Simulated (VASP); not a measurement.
The cell holds one PbS (rock salt) (110) slab, with vacuum along c, ions free to move until forces fall under 0.03 eV/Å, no reconstruction beyond this cell, dipole correction on. Ionisation potential and electron affinity count from the cell's own band edges, surface states included.

Here is the system:

```xyz
16
Lattice="4.2467 0.0000 0.0000 0.0000 6.0057 0.0000 0.0000 0.0000 32.1525" Properties=species:S:1:pos:R:3 pbc="T T T"
Pb     0.0000     0.0000     8.5860
Pb     2.1233     3.0028    10.4995
Pb     0.0000     0.0000    12.9150
Pb     2.1233     3.0028    14.9144
Pb     0.0000     0.0000    17.2380
Pb     2.1233     3.0028    19.2375
Pb     0.0000     0.0000    21.6530
Pb     2.1233     3.0028    23.5665
S      2.1233     0.0000    10.3601
S      0.0000     3.0028     8.7012
S      2.1233     0.0000    14.7696
S      0.0000     3.0028    13.0555
S      2.1233     0.0000    19.0969
S      0.0000     3.0028    17.3828
S      2.1233     0.0000    23.4512
S      0.0000     3.0028    21.7923
```

All values below come from PBE GGA, VASP's PBE PAW potentials (set 64) (plane waves; VASP 6.6.1). Settings: 400 eV cut-off, 5×4×1 Γ-centred mesh, Gaussian smearing of 0.050 eV, potentials Pb_d S.

Slab and bulk use different k-meshes, so the surface energy is good to a few per cent at best.

Predict its surface energy, ionisation potential, electron affinity.

```
Quantity                 Result
--------------------  ---------
surface energy        0.30 J/m²
ionisation potential    4.55 eV
electron affinity       3.47 eV
```

The cell is a thin slab with vacuum, built from PbS (rock salt): (110) face.
